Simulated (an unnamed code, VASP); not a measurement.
# Cross-check of GaNF2 (F-GaN-F chair monolayer) between VASP and the unnamed code, part 2 of 2

Wanted: the spread between two codes on one cell, functional and k mesh.  The cell is taken from a series of runs on this material, whose earlier steps may have relaxed or scaled it; both programs get it as it stands.

VASP 6.6.1 and the unnamed code.

So far: Starting point; the unnamed code: relaxation, PBE with D3(BJ).

## Step 3: VASP: single point, PBE with D3(BJ)

Level of this step: PBE with D3(BJ); plane waves and PAW (F, N, Ga_d) (VASP).

The same cell, functional, mesh and smearing now go to VASP, with its own data sets and cutoff.

Lines of VASP's logs that name or quote its potential files are left out.

File INCAR:

```
SYSTEM = GaNF2
PREC = Accurate
ENCUT = 520
EDIFF = 1E-06
NELM = 120
ISMEAR = -1
SIGMA = 0.05
LREAL = .FALSE.
ALGO = Normal
GGA = PE
IVDW = 12
NBANDS = 22
LORBIT = 11
LWAVE = .FALSE.
LCHARG = .FALSE.
ISIF = 2
LDIPOL = .TRUE.
IDIPOL = 3
DIPOL = 0.5 0.5 0.497
LVHAR = .TRUE.
LASPH = .TRUE.
GGA_COMPAT = .FALSE.
EFERMI = MIDGAP
NELMDL = -8
```

File POSCAR:

```
GaNF2
1.0
    3.1845000000      0.0000000000      0.0000000000
   -1.5922500000      2.7578580000      0.0000000000
    0.0000000000      0.0000000000     38.4133330000
F N Ga
2 1 1
Direct
    0.6666666667      0.3333333333      0.4516660921
    0.3333333333      0.6666666667      0.5483339079
    0.6666666667      0.3333333333      0.4849878556
    0.3333333333      0.6666666667      0.5017355042
```

File KPOINTS:

```
Automatic mesh
0
Gamma
12 12 1
0 0 0
```

Potentials, in the order of the species: F, N and Ga_d (PBE family, release 64).

Command:

```console
$ mpirun -np 1 vasp_std
```

Numbers of over 12 decimals in the logs are rounded to 6 here.

What it wrote:

```text
[banner, memory and clock lines left out]
running    1 mpi-ranks, on    1 nodes
 distrk:  each k-point on    1 cores,    1 groups
 distr:  one band on    1 cores,    1 groups

 POSCAR found type information on POSCAR F N Ga
 POSCAR found :  3 types and       4 ions
 LDA part: xc-table for (Slater+PW92), standard interpolation
 POSCAR, INCAR and KPOINTS ok, starting setup
 FFT: planning ... GRIDC
 FFT: planning ... GRID_SOFT
 FFT: planning ... GRID
 WAVECAR not read
 entering main loop
       N       E                     dE             d eps       ncg     rms          rms(c)
DAV:   1     0.297611877101E+03    0.29761E+03   -0.13332E+04  1004   0.116E+03
DAV:   2     0.285766811581E+02   -0.26904E+03   -0.25475E+03  1194   0.284E+02
DAV:   3    -0.182312045501E+02   -0.46808E+02   -0.45875E+02  1066   0.131E+02
DAV:   4    -0.200600455318E+02   -0.18288E+01   -0.18126E+01  1194   0.297E+01
DAV:   5    -0.201014645634E+02   -0.41419E-01   -0.41373E-01  1006   0.412E+00
DAV:   6    -0.201031420568E+02   -0.16775E-02   -0.16772E-02  1246   0.705E-01
DAV:   7    -0.201031597982E+02   -0.17741E-04   -0.17741E-04  1040   0.741E-02
DAV:   8    -0.201031602565E+02   -0.45832E-06   -0.45823E-06   988   0.119E-02    0.963E+00
DAV:   9    -0.179021942888E+02    0.22010E+01   -0.54556E+00  1312   0.364E+01    0.414E+00
DAV:  10    -0.177708942483E+02    0.13130E+00   -0.87385E-01   986   0.706E+00    0.249E+00
DAV:  11    -0.176986899252E+02    0.72204E-01   -0.20087E-01  1106   0.516E+00    0.551E-01
DAV:  12    -0.176943114037E+02    0.43785E-02   -0.47810E-02  1260   0.275E+00    0.292E-01
DAV:  13    -0.176937097542E+02    0.60165E-03   -0.85380E-03  1028   0.861E-01    0.116E-01
DAV:  14    -0.176934013294E+02    0.30842E-03   -0.20330E-03  1086   0.485E-01    0.491E-02
[...]
DAV:  19    -0.176943787864E+02   -0.14072E-03   -0.31817E-05   914   0.299E-02    0.292E-03
DAV:  20    -0.176944122188E+02   -0.33432E-04   -0.19049E-06   792   0.106E-02    0.164E-03
DAV:  21    -0.176944330867E+02   -0.20868E-04   -0.88115E-07   678   0.654E-03    0.111E-03
DAV:  22    -0.176944445195E+02   -0.11433E-04   -0.23123E-07   652   0.472E-03    0.599E-04
DAV:  23    -0.176944531297E+02   -0.86101E-05   -0.22280E-07   640   0.314E-03    0.525E-04
DAV:  24    -0.176944572188E+02   -0.40891E-05   -0.10758E-07   646   0.281E-03    0.264E-04
DAV:  25    -0.176944588940E+02   -0.16753E-05   -0.55302E-08   646   0.151E-03    0.258E-04
DAV:  26    -0.176944597825E+02   -0.88852E-06   -0.21677E-08   640   0.145E-03
   1 F= -.18025138E+02 E0= -.18025138E+02  d E =-.108642E-12
```

OUTCAR, selected parts (step 3):

```text
ion  position               nearest neighbor table
   1  0.667  0.333  0.452-   3 1.28
   2  0.333  0.667  0.548-   4 1.79
   3  0.667  0.333  0.485-   1 1.28   4 1.95   4 1.95   4 1.95
   4  0.333  0.667  0.502-   2 1.79   3 1.95   3 1.95   3 1.95

  LATTYP: Found a hexagonal cell.
 ALAT       =     3.1845000000
 C/A-ratio  =    12.0625947558

 Subroutine GETGRP returns: Found  6 space group operations
 (whereof  6 operations were pure point group operations)

The static configuration has the point symmetry C_3v.

 Found     19 irreducible k-points:

   k-points           NKPTS =     19   k-points in BZ     NKDIM =     19   number of bands    NBANDS=     22

   dimension x,y,z NGX =    24 NGY =   24 NGZ =  288
   dimension x,y,z NGXF=    48 NGYF=   48 NGZF=  576

   ENCUT  =  520.0 eV  38.22 Ry    6.18 a.u.   5.92  5.92 71.42*2*pi/ulx,y,z

   NELECT =      32.0000    total number of electrons

 k-points in reciprocal lattice and weights: Automatic mesh
   0.00000000  0.00000000  0.00000000       0.007
   0.08333333  0.00000000  0.00000000       0.042
   0.16666667  0.00000000  0.00000000       0.042
   0.25000000 -0.00000000  0.00000000       0.042
   0.33333333  0.00000000  0.00000000       0.042
   0.41666667 -0.00000000  0.00000000       0.042
   0.50000000 -0.00000000  0.00000000       0.021
   0.08333333  0.08333333  0.00000000       0.042
   0.16666667  0.08333333  0.00000000       0.083
[...]
0.33333333  0.25000000  0.00000000       0.083
   0.33333333  0.33333333  0.00000000       0.014

 dipolmoment           0.000000      0.000000      0.229973 electrons x Angstroem

 average (electrostatic) potential at core
       1 -88.3762       2 -83.4159       3 -76.9128       4 -75.9949

 E-fermi :  -5.6299

 k-point     1 :       0.0000    0.0000    0.0000
  band No.  band energies     occupation
    ...
     12      -9.5621      2.00000
     13      -7.5802      2.00000
     14      -7.5802      2.00000
     15      -7.0329      2.00000
     16      -7.0329      2.00000
     17      -4.2268      0.00000
     18      -3.0409      0.00000
     19      -1.0847      0.00000
     20      -0.8298      0.00000
     21      -0.3293      0.00000
    ...

 k-point     2 :       0.0833    0.0000    0.0000
  band No.  band energies     occupation
    ...
     12      -9.5719      2.00000
     13      -7.7718      2.00000
     14      -7.6370      2.00000
     15      -7.2427      2.00000
     16      -7.0659      2.00000
     17      -3.8795      0.00000
     18      -2.9071      0.00000
     19      -0.9467      0.00000
     20      -0.6921      0.00000
     21      -0.1915      0.00000
    ...

 k-point     3 :       0.1667    0.0000    0.0000
  band No.  band energies     occupation
    ...
     12      -9.6561      2.00000
     13      -8.2794      2.00000
     14      -7.7973      2.00000
     15      -7.5724      2.00000
     16      -7.1410      2.00000
     17      -3.1348      0.00000
     18      -2.5414      0.00000
     19      -0.5390      0.00000
     20      -0.2819      0.00000
     21       0.2180      0.00000
    ...

 Edisp (eV)   -0.33068

  Total       2.24722     2.24722     9.72677     0.00000     0.00000     0.00000
  in kB      10.67235    10.67235    46.19382     0.00000     0.00000     0.00000
  external pressure =       22.51 kB  Pullay stress =        0.00 kB

  energy-cutoff  :      520.00
  volume of cell :      337.36
      direct lattice vectors                 reciprocal lattice vectors
     3.184500000  0.000000000  0.000000000     0.314021039  0.181300125  0.000000000
    -1.592250000  2.757858000  0.000000000     0.000000000  0.362600250  0.000000000
     0.000000000  0.000000000 38.413333000     0.000000000  0.000000000  0.026032628

 POSITION                                       TOTAL-FORCE (eV/Angst)
 -----------------------------------------------------------------------------------
      1.59225      0.91929     17.35000         0.000000      0.000000     -8.527084
     -0.00000      1.83857     21.06333         0.000000      0.000000     -1.158102
      1.59225      0.91929     18.63000         0.000000     -0.000000      6.996125
     -0.00000      1.83857     19.27333        -0.000000      0.000000      2.689060
 -----------------------------------------------------------------------------------
    total drift:                               -0.000000     -0.000003      0.000368

  FREE ENERGIE OF THE ION-ELECTRON SYSTEM (eV)
  ---------------------------------------------------
  free  energy   TOTEN  =       -18.0251378279 eV

  energy  without entropy=      -18.0251378279  energy(sigma->0) =      -18.02513783

 vacuum level on the upper side and lower side of the slab         3.759        -0.981

 total charge
# of ion       s       p       d       tot
------------------------------------------
    1        1.752   4.400   0.000   6.152
    2        1.747   4.288   0.000   6.035
    3        1.232   2.564   0.000   3.796
    4        0.791   0.893  10.204  11.888
--------------------------------------------------
tot          5.523  12.144  10.204  27.872

[... 3 further parts left out ...]
```

The gap is read on the k-mesh alone, so it is an upper bound where the band edges lie off the mesh.

## Step 4: Side by side

Known differences besides the PAW data sets themselves: the unnamed code cuts the interaction across the vacuum, VASP repeats the sheet with a dipole correction; the cutoff is 420 eV in the unnamed code and 520 eV in VASP. Total energies have different zeros and are not compared.

Forces (eV/Å; atoms numbered as in POSCAR):

```csv
atom,"unnamed code x, y, z","VASP x, y, z"
F1,"0.000, 0.000, -7.914","0.000, 0.000, -8.527"
F2,"0.000, 0.000, -1.316","0.000, 0.000, -1.158"
N3,"0.000, 0.000, 6.434","0.000, 0.000, 6.996"
Ga4,"0.000, 0.000, 2.796","0.000, 0.000, 2.689"
```

The forces differ by 246 meV/Å r.m.s., which is 7.5 % of the r.m.s. force of 3.29 eV/Å (both taken over all components).

## Step 5: Summary of results

```
r.m.s. force difference (single point, PBE with D3(BJ)) : 7.5 % of the r.m.s. force
```

What this shows: The r.m.s. force difference is 7.5 % of the r.m.s. force (single point, PBE with D3(BJ)), beyond the 3 % picked in this series as the mark of a large difference. No further run finished for the single point, PBE with D3(BJ) pair, so its cause stays open. 1 further run on this material is not shown. How closely two codes agree says nothing of how well the functional describes the real material.

[Lines on the potential files, build, host, timing and source positions are cut from VASP's logs without a mark.]

[Logs are printed without paths, hosts, clocks, repeated set-up lines and the standing remarks that a program may print on its own settings, such as how far it seeks lower states.]

[Hosts, paths, dates, database ids (printed as entryN), source tags and the programs' standing remarks are cut or masked in the printed files.]
